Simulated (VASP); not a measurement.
Cost and result of VASP (PAW) for the bulk modulus of MnF₂ (rutile). Antiferromagnetic order, static lattice, third-order Birch-Murnaghan fit over five volumes. The cost counts the five points of the equation of state, on the same mesh and cut-off at every level. With PBE it took about 10 core-minutes. Costs are core time on shared hosts, one run each; read them as rough ratios.

| level | k-mesh | cut-off (eV) | bulk modulus (GPa) | cost over PBE |
|---|---|---|---|---|
| LDA | 5×5×7 | 520 | 108 | within a factor of 2 |
| PBEsol | 5×5×7 | 520 | 93.1 | within a factor of 2 |
| PBE | 5×5×7 | 520 | 83.3 | reference |
| r2SCAN | 5×5×7 | 520 | 94.5 | about 4 times |
| SCAN | 5×5×7 | 520 | ? | ? |

Some entries are withheld; supply them.

- SCAN, bulk modulus (GPa): about 94. The SCAN energies scatter about the fit more than the others', and the fitted pressure derivative is unusually low (2.0), so the small difference from r2SCAN means nothing.
- SCAN, cost over PBE: about 6 times

Left out are levels that failed, ran on another kind of processor or have no fit band path; at most nine are shown.

The compound is MnF2 in the rutile structure.
